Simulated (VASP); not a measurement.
Here is a VASP 6.6.1 calculation.

INCAR

```
PREC = Accurate
ENCUT = 520
EDIFF = 1E-6
ISMEAR = 0
SIGMA = 0.1
LREAL = False
LASPH = True
NELM = 150
ALGO = Normal
ISIF = 2
LWAVE = False
LCHARG = False
ISPIN = 2
MAGMOM = 0 0 1.28 1.28 0 0
LORBIT = 11
LMAXMIX = 4
GGA = PE
NBANDS = 38
```

Contents of KPOINTS:

```
Automatic mesh
0
Gamma
  6 6 4
```

Contents of POSCAR:

```
SiRuCl
1.0
    4.5946039575      0.0000000000      0.0000000000
   -2.2973019787      3.9790437475      0.0000000000
    0.0000000000      0.0000000000      5.4706173455
Si Ru Cl
2 2 2
Direct
    0.3333333333      0.6666666667      0.7500000000
    0.6666666667      0.3333333333      0.2500000000
    0.0000000000      0.0000000000      0.0000000000
    0.0000000000      0.0000000000      0.5000000000
    0.3333333333      0.6666666667      0.2500000000
    0.6666666667      0.3333333333      0.7500000000
```

Potentials or basis: VASP PAW PBE potentials, release 64 (Si, Ru_pv, Cl).

The run is started by

```console
$ cat potpaw_PBE.64/Si/POTCAR potpaw_PBE.64/Ru_pv/POTCAR potpaw_PBE.64/Cl/POTCAR > POTCAR
$ mpirun -np 1 vasp_std > vasp.out
```

Problem. Estimate the pressure.

Solution. 0.1 GPa.

Problem. Estimate the net moment.

Solution. 3.36 μB per cell.

Problem. Predict the site moments.

Solution. Si -0.00; Ru +1.49; Cl +0.12 μB.

Problem. Predict the band gap on the k mesh.

Solution. None (metal or under the smearing width).

Stress tensor (GPa, compression positive):
```
 0.13  0.00  0.00
 0.00  0.13  0.00
 0.00  0.00 -0.08
```

Timing: the PBE single point behind this (6 atoms in its input) took 2.4 min (wall time) on one MPI rank of Intel Xeon Platinum 8175M (Skylake/Cascade Lake). The host was shared, so the time is rough.
